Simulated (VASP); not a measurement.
# TiMo (P4/mmm) in VASP: notebook

Runs on TiMo. Level: PBE. Tasks: relaxation of cell and atoms, single point.

All numbers are computed with VASP 6.6.1; they aren't measurements. Logs are shortened: lines on timing, memory, paths and dates and some standing lists are left out, and cuts for length are marked.

### 1 The cell of the first run

Symmetry: P4/mmm, No. 123, tetragonal system. Conventional cell: a = 3.955 Å, b = 3.955 Å, c = 2.072 Å, α = 90.00°, β = 90.00°, γ = 90.00°. Ti (site symmetry 4/mmm) has 2 Ti at 2.07 Å and 4 Mo at 2.80 Å within 2.8 Å. Mo (site symmetry 4/mmm) has 2 Mo at 2.07 Å and 4 Ti at 2.80 Å within 2.8 Å.

The cell was generated, and may not be a known phase.

### 2 Relaxation of cell and atoms, PBE

INCAR

```
  PREC = Accurate
  ENCUT = 500
  EDIFF = 1E-7
  ISMEAR = 0
  SIGMA = 0.1
  LREAL = False
  LASPH = True
  NELM = 120
  ALGO = Normal
  ISIF = 3
  LWAVE = False
  LCHARG = False
  GGA = PE
  IBRION = 2
  NSW = 90
  EDIFFG = -0.04
  GGA_COMPAT = False
  NELMIN = 4
```

KPOINTS

```
Automatic mesh
0
Gamma
  4 4 8
```

POSCAR

```
TiMo
1.0
    3.9551037900      0.0000000000      0.0000000000
    0.0000000000      3.9551037900      0.0000000000
    0.0000000000      0.0000000000      2.0717047200
Ti Mo
1 1
Direct
    0.0000000000      0.0000000000      0.0000000000
    0.5000000000      0.5000000000      0.0000000000
```

Potentials or basis: VASP PAW PBE potentials, release 64 (Ti_sv, Mo_sv).

Command:

```
cat potpaw_PBE.64/Ti_sv/POTCAR potpaw_PBE.64/Mo_sv/POTCAR > POTCAR
mpirun -np 1 vasp_std > vasp.out
```

OUTCAR:

```text
PREC = Accurate
   ENCUT = 500
   EDIFF = 1E-7
   ISMEAR = 0
   LREAL = False
   LASPH = True
   NELM = 120
   ISIF = 3
   GGA = PE
   IBRION = 2
   NSW = 90
   EDIFFG = -0.04
   NELMIN = 4

 ion  position               nearest neighbor table
   1  0.000  0.000  0.000-   2 2.80   2 2.80   2 2.80   2 2.80
   2  0.500  0.500  0.000-   1 2.80   1 2.80   1 2.80   1 2.80

  LATTYP: Found a simple tetragonal cell.
 ALAT       =     3.9551037900
 C/A-ratio  =     0.5238053993

  Lattice vectors:

 A1 = (   3.9551037900,   0.0000000000,   0.0000000000)
 A2 = (   0.0000000000,   3.9551037900,   0.0000000000)
 A3 = (   0.0000000000,   0.0000000000,   2.0717047200)

Analysis of symmetry for initial positions (statically):
=====================================================================
 Subroutine PRICEL returns:
 Original cell was already a primitive cell.

 Routine SETGRP: Setting up the symmetry group for a
 simple tetragonal supercell.

 Subroutine GETGRP returns: Found 16 space group operations
 (whereof 16 operations were pure point group operations)
 out of a pool of 16 trial point group operations.

The static configuration has the point symmetry D_4h.

Analysis of symmetry for dynamics (positions and initial velocities):
=====================================================================
 Subroutine PRICEL returns:
 Original cell was already a primitive cell.

 Routine SETGRP: Setting up the symmetry group for a
 simple tetragonal supercell.

 Subroutine GETGRP returns: Found 16 space group operations
 (whereof 16 operations were pure point group operations)
 out of a pool of 16 trial point group operations.

The dynamic configuration has the point symmetry D_4h.

 Subroutine INISYM returns: Found 16 space group operations
 (whereof 16 operations are pure point group operations),
 and found     1 'primitive' translations

----------------------------------------------------------------------------------------

                                     Primitive cell

  volume of cell :      32.4074

  direct lattice vectors                    reciprocal lattice vectors
     3.955103790  0.000000000  0.000000000     0.252837865  0.000000000  0.000000000
     0.000000000  3.955103790  0.000000000     0.000000000  0.252837865  0.000000000
     0.000000000  0.000000000  2.071704720     0.000000000  0.000000000  0.482694271

  length of vectors
     3.955103790  3.955103790  2.071704720     0.252837865  0.252837865  0.482694271

  position of ions in fractional coordinates (direct lattice)
     0.000000000  0.000000000  0.000000000
     0.500000000  0.500000000  0.000000000

  ion indices of the primitive-cell ions
   primitive index   ion index
                 1           1
                 2           2

----------------------------------------------------------------------------------------

 KPOINTS: Automatic mesh

Automatic generation of k-mesh.
 Grid dimensions read from file:
 generate k-points for:    4    4    8

 Generating k-lattice:

  Cartesian coordinates                     Fractional coordinates (reciprocal lattice)
     0.063209466  0.000000000  0.000000000     0.250000000  0.000000000  0.000000000
     0.000000000  0.063209466  0.000000000     0.000000000  0.250000000  0.000000000
     0.000000000  0.000000000  0.060336784     0.000000000  0.000000000  0.125000000

  Length of vectors
     0.063209466  0.063209466  0.060336784

  Shift w.r.t. Gamma in fractional coordinates (k-lattice)
     0.000000000  0.000000000  0.000000000

 Subroutine IBZKPT returns following result:
 ===========================================

 Found     30 irreducible k-points:

 Following reciprocal coordinates:
            Coordinates               Weight
  0.000000  0.000000  0.000000      1.000000
  0.250000  0.000000  0.000000      4.000000
  0.500000  0.000000  0.000000      2.000000
  0.250000  0.250000  0.000000      4.000000
  0.500000  0.250000  0.000000      4.000000
  0.500000  0.500000  0.000000      1.000000
[... 16 lines left out ...]
  0.500000  0.250000  0.375000      8.000000
  0.500000  0.500000  0.375000      2.000000
 [... further k-points ...]
   k-points           NKPTS =     30   k-points in BZ     NKDIM =     30   number of bands    NBANDS=     17
   number of dos      NEDOS =    301   number of ions     NIONS =      2
   total plane-waves  NPLWV =  14400
   dimension x,y,z NGX =    30 NGY =   30 NGZ =   16
   dimension x,y,z NGXF=    60 NGYF=   60 NGZF=   32
   ions per type =               1   1
   NGX,Y,Z   is equivalent  to a cutoff of  12.61, 12.61, 12.84 a.u.
   NGXF,Y,Z  is equivalent  to a cutoff of  25.22, 25.22, 25.68 a.u.
 SYSTEM =  unknown system
   PREC   = accura    normal or accurate (medium, high low for compatibility)
   ISTART =      0    job   : 0-new  1-cont  2-samecut
   ICHARG =      2    charge: 1-file 2-atom 10-const
   ISPIN  =      1    spin polarized calculation?
   LNONCOLLINEAR =      F non collinear calculations
   LSORBIT =      F    spin-orbit coupling
   LASPH  =      T    aspherical Exc in radial PAW
   ENCUT  =  500.0 eV  36.75 Ry    6.06 a.u.   7.21  7.21  3.78*2*pi/ulx,y,z
   NELM   =    120;   NELMIN=  4; NELMDL= -5     # of ELM steps
   EDIFF  = 0.1E-06   stopping-criterion for ELM
   LREAL  =      F    real-space projection
   EDIFFG = -.4E-01   stopping-criterion for IOM
   NSW    =     90    number of steps for IOM
   IBRION =      2    ionic relax: 0-MD 1-quasi-New 2-CG
   NFREE  =      1    steps in history (QN), initial steepest desc. (CG)
   ISIF   =      3    stress and relaxation
   ISYM   =      2    0-nonsym 1-usesym 2-fastsym
   POTIM  = 0.5000    time-step for ionic-motion
   TEBEG  =    0.0;   TEEND  =   0.0 temperature during run
   PSTRESS=    0.0 pullay stress
   NELECT =      26.0000    total number of electrons
   NUPDOWN=      -1.0000    fix difference up-down
   EMIN   =  10.00;   EMAX   =-10.00  energy-range for DOS
   EFERMI =   0.00;   METHOD = LEGACY
   ISMEAR =     0;   SIGMA  =   0.10  broadening in eV -4-tet -1-fermi 0-gaus
   EFERMI_NEDOS =   21; number of points for ismear=-14 and -15
   IALGO  =     38    algorithm
   IMIX   =      4    mixing-type and parameters
     AMIX     =   0.40;   BMIX     =  1.00
     AMIX_MAG =   1.60;   BMIX_MAG =  1.00
  volume/ion in A,a.u.               =      16.20       109.35
  Fermi-wavevector in a.u.,A,eV,Ry     =   1.521194  2.874641 31.484325  2.314033
  Thomas-Fermi vector in A             =   2.629943
   LORBIT       =      0    0 simple, 1 ext, 2 COOP (PROOUT), +10 PAW based schemes
   GGA     = PE    functional components
   LHFCALC =     F    Hartree Fock is set to
   AEXX    =    0.0000 exact exchange contribution
   IVDW    =     0    specifies the selected vdW correction
   LEPSILON=     F    determine dielectric tensor
   LRPA    =     F    only Hartree local field effects (RPA)
 conjugate gradient relaxation of ions
 non-spin polarized calculation
 Gauss-broadening in eV      SIGMA  =   0.10
  energy-cutoff  :      500.00
  volume of cell :       32.41
 maximum number of plane-waves:       840
 NGX is ok and might be reduce to    30
   NGX = 15   NGY = 15   NGZ =  7

--------------------------------------- Ionic step        1  -------------------------------------------

 number of electron      25.9999999 magnetization

 Free energy of the ion-electron system (eV)
  ---------------------------------------------------
  ext. energy  EPLUGINS =         0.00000000
  ---------------------------------------------------
  free energy    TOTEN  =       -15.04126945 eV

  energy without entropy =      -15.03336826  energy(sigma->0) =      -15.03731886

 E-fermi :  10.2142     XC(G=0): -12.2354

 val. band max:       10.1962974854   @ k =   0.5000   0.0000   0.1250
 cond. band min:      10.2604115188   @ k =   0.5000   0.5000   0.3750
 fundamental gap:      0.0641140334
 Fermi energy:        10.2142143053

 k-point     1 :       0.0000    0.0000    0.0000
  band No.  band energies     occupation
      1     -51.4717      2.00000
      2     -46.2338      2.00000
      3     -25.1934      2.00000
      4     -25.1934      2.00000
      5     -22.3558      2.00000
      6     -22.3558      2.00000
[... 9 lines left out ...]
     16      14.3675      0.00000
     17      14.3675      0.00000
[... 443 lines left out ...]
      1     -50.0546      2.00000
      2     -45.2664      2.00000
      3     -27.8928      2.00000
      4     -24.2460      2.00000
      5     -24.2460      2.00000
      6     -23.7271      2.00000
[... 9 lines left out ...]
     16      13.1818      0.00000
     17      16.3586      0.00000

 [... further k-points ...]

------------------------ aborting loop because EDIFF is reached ----------------------------------------

  FORCE on cell =-STRESS in cart. coord.  units (eV):
  Direction    XX          YY          ZZ          XY          YZ          ZX
  --------------------------------------------------------------------------------------
  -------------------------------------------------------------------------------------
  Total        1.2640701      1.2640701     21.0483536      0.0000000     -0.0000000      0.0000000
  in kB       62.4939727     62.4939727   1040.6030342      0.0000000     -0.0000000      0.0000000
  external PRESSURE =     388.5303265 kB  Pullay stress =       0.0000000 kB
[... 273 lines left out ...]
  energy  without entropy=      -17.0802630578  energy(sigma->0) =      -17.08671403

--------------------------------------- Ionic step        9  -------------------------------------------

 number of electron      25.9999998 magnetization

 Free energy of the ion-electron system (eV)
  ---------------------------------------------------
  ext. energy  EPLUGINS =         0.00000000
  ---------------------------------------------------
  free energy    TOTEN  =       -17.09580842 eV

  energy without entropy =      -17.08264521  energy(sigma->0) =      -17.08922681

 E-fermi :   9.0880     XC(G=0): -11.9897

 val. band max:        9.0845277559   @ k =   0.5000   0.2500   0.1250
 cond. band min:       9.1030323344   @ k =   0.5000   0.0000   0.3750
 fundamental gap:      0.0185045785
 Fermi energy:         9.0879939662

 k-point     1 :       0.0000    0.0000    0.0000
  band No.  band energies     occupation
      1     -51.2698      2.00000
      2     -47.2282      2.00000
      3     -25.4820      2.00000
      4     -25.4820      2.00000
      5     -24.6540      2.00000
      6     -23.3697      2.00000
[... 9 lines left out ...]
     16      13.3486      0.00000
     17      13.3486      0.00000
[... 443 lines left out ...]
      1     -51.0911      2.00000
      2     -47.1107      2.00000
      3     -25.8780      2.00000
      4     -25.4372      2.00000
      5     -25.4372      2.00000
      6     -23.8084      2.00000
[... 9 lines left out ...]
     16      11.6857      0.00000
     17      12.3388      0.00000

 [... further k-points ...]

------------------------ aborting loop because EDIFF is reached ----------------------------------------

  FORCE on cell =-STRESS in cart. coord.  units (eV):
  Direction    XX          YY          ZZ          XY          YZ          ZX
  --------------------------------------------------------------------------------------
  -------------------------------------------------------------------------------------
  Total        0.0255740      0.0255740     -0.0254101      0.0000000      0.0000000      0.0000000
  in kB        1.1706974      1.1706974     -1.1631971      0.0000000      0.0000000      0.0000000
  external PRESSURE =       0.3927326 kB  Pullay stress =       0.0000000 kB
[... 17 lines left out ...]
  FREE ENERGIE OF THE ION-ELECTRON SYSTEM (eV)
  ---------------------------------------------------
  free  energy   TOTEN  =       -17.0958084189 eV

  energy  without entropy=      -17.0826452083  energy(sigma->0) =      -17.08922681

 reached required accuracy - stopping structural energy minimisation
```

Run time: 3.6 min. Hardware: 1 thread of Intel Xeon (Emerald Rapids), shared host; peak memory 0.16 GiB.

What came out:

```
Free energy                           : -17.0958 eV
Relaxed volume                        : 17.50 Å³/atom
Relaxed cell                          : a = 3.673 Å, b = 3.673 Å, c = 2.595 Å, α = 90.00°, β = 90.00°, γ = 90.00°
Space group after relaxing (to 0.1 Å) : P4/mmm (No. 123)
Energy gained by relaxing             : 1027.3 meV/atom
Ionic steps                           : 9
Pressure after relaxing               : 0.0 GPa
Band gap on the k mesh                : zero (bands 13 and 14 overlap by 2.78 eV)
```

Stress tensor (GPa, compression positive):
```
 0.12  0.00  0.00
 0.00  0.12  0.00
 0.00  0.00 -0.12
```

The path:
```
step  energy change (eV)  largest force (eV/Å)  pressure (GPa)  volume (Å³)
   1              0.0000                0.0000           38.85        32.41
   2             -0.2305                0.0000          -24.53        51.89
   3             -1.5943                0.0000          -13.23        40.69
   4             -1.5985                0.0000          -12.33        40.37
   5             -2.0023                0.0000            2.32        34.62
   6             -2.0440                0.0000           -3.06        35.87
   7             -2.0446                0.0000           -2.70        35.77
   8             -2.0519                0.0000            1.57        34.61
   9             -2.0545                0.0000            0.04        35.00
```

Final structure:
```
Ti Mo
1.0
     3.67260    0.00000    0.00000
     0.00000    3.67260    0.00000
     0.00000    0.00000    2.59488
Ti Mo
1 1
Direct
  0.00000 0.00000 0.00000
  0.50000 0.50000 0.00000
```

Caveat: the k points lie up to 0.43 Å⁻¹ apart in the final cell, too coarse for converged energies and pressures of a metal; a cell axis changed by over 15 % at a fixed basis, so the end point is rough.

### 3 Single point, PBE

This run uses another cell than the first one, of 17.71 Å³/atom.

INCAR

```
SYSTEM = TiMo
PREC     = Accurate       ! precision mode
ENCUT    = 500            ! plane-wave cutoff, eV
EDIFF    = 1E-6           ! SCF threshold, eV
ISMEAR   = 0              ! smearing method
SIGMA    = 0.1            ! smearing width, eV
LREAL    = .FALSE.        ! projectors in reciprocal space
LASPH    = .TRUE.         ! aspherical terms in the spheres
NELM     = 120            ! most SCF steps
ALGO     = Normal         ! electronic algorithm
ISIF     = 2              ! what is computed and relaxed
LWAVE    = .FALSE.        ! write WAVECAR
LCHARG   = .FALSE.        ! write CHGCAR
GGA      = PE             ! functional
NBANDS   = 20             ! bands
GGA_COMPAT= .FALSE.
```

KPOINTS

```
Automatic mesh
0
G
  6 6 6
  0 0 0
```

POSCAR

```
TiMo
1.0
    3.6783229940      0.0000000000      0.0000000000
    0.0000000000      3.6783229940      0.0000000000
    0.0000000000      0.0000000000      2.6185234957
Ti Mo
1 1
Direct
    0.0000000000      0.0000000000      0.0000000000
    0.5000000000      0.5000000000      0.0000000000
```

Potentials or basis: VASP PAW PBE potentials, release 64 (Ti_sv, Mo_sv).

Command:

```
cat potpaw_PBE.64/Ti_sv/POTCAR potpaw_PBE.64/Mo_sv/POTCAR > POTCAR
mpirun -np 1 vasp_std > vasp.out
```

It took 32 s on 1 thread of Intel Xeon (Emerald Rapids), shared host; peak memory 0.16 GiB.

Results (log left out):

```
Free energy            : -17.0803 eV
Pressure               : 0.0 GPa
Band gap on the k mesh : zero (bands 13 and 14 overlap by 2.55 eV)
```

Stress tensor (GPa, compression positive):
```
0.01 0.00 0.00
0.00 0.01 0.00
0.00 0.00 0.11
```

Levels at points of the mesh, in eV from the Fermi level:
```csv
k point,band 10,band 11,band 12,band 13,band 14,band 15,band 16,band 17
"(0.00, 0.00, 0.00)",-3.95,-3.09,-2.59,-0.54,1.99,1.99,4.00,4.00
"(0.50, 0.00, 0.00)",-2.89,-2.47,-0.74,-0.59,0.69,1.31,2.01,2.39
"(0.50, 0.50, 0.00)",-2.92,-1.64,-0.97,0.14,0.14,1.06,1.44,1.44
"(0.00, 0.00, 0.50)",-2.48,-2.48,-2.40,-1.78,0.04,1.70,1.70,4.29
"(0.50, 0.00, 0.50)",-1.57,-1.47,-0.65,0.12,0.39,0.53,1.52,2.23
"(0.50, 0.50, 0.50)",-4.01,-1.42,-0.65,1.69,2.19,2.19,2.44,5.13
```

Caveat: the k points lie up to 0.40 Å⁻¹ apart, too coarse for converged energies and pressures of a metal.

[end of part 1 of 2]

The gap in the log of VASP goes by the Fermi energy; the results here count the filled bands.